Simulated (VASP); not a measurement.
A VASP calculation is set up with these files.

KPOINTS:
```
Regular mesh
0
gamma
8 8 8
0 0 0
```

File POSCAR:
```
BaO
1
    0.0000000000     2.8192811498     2.8192811498
    2.8192811498     0.0000000000     2.8192811498
    2.8192811498     2.8192811498     0.0000000000
Ba O
1 1
Direct
  0.0000000000   0.0000000000   0.0000000000
  0.5000000000   0.5000000000   0.5000000000
```

INCAR:
```
SYSTEM = BaO
PREC = Accurate
ENCUT = 520
EDIFF = 1E-7
NELM = 100
ALGO = Normal
LREAL = .FALSE.
LASPH = .TRUE.
ISMEAR = 0
SIGMA = 0.05
METAGGA = R2SCAN
LMIXTAU = .TRUE.
LMAXMIX = 4
LWAVE = .FALSE.
LCHARG = .FALSE.
ISIF = 2
```

POTCAR, in this order: Ba_sv O (PBE.64 set). Program: vasp_std.

Q: Write an equivalent input for the unnamed code.

A: One equivalent input (not run):
Unnamed-code input:
```yaml
crystal:
  lattice:
    - [0.0000000, 2.8192811, 2.8192811]
    - [2.8192811, 0.0000000, 2.8192811]
    - [2.8192811, 2.8192811, 0.0000000]
  atoms:
    - { symbol: Ba, position: [0.0000000, 0.0000000, 0.0000000] }
    - { symbol: O, position: [0.5000000, 0.5000000, 0.5000000] }
kpoints:
  mp_grid: { grid: [8, 8, 8] }
hamiltonian:
  xc: r2scan
  pseudopotentials: { kind: paw }
scf:
  occupations: { method: gaussian, width: 0.05 }
  max_iter: 100
output: { forces: true, stress: true, eigenvalues: true }
```
The two are equivalent in intent, not identical: each code has its own PAW files, so the cut-off isn't converted (ENCUT is set for VASP's; basis.ecutwfc is left out, and the unnamed code then takes the one that its files recommend); the unnamed code stops its SCF on the density residual and VASP on the energy change (EDIFF).

The compound is BaO in the rock salt structure. This cell is one point of a volume scan, at 1.03 of the reference volume.
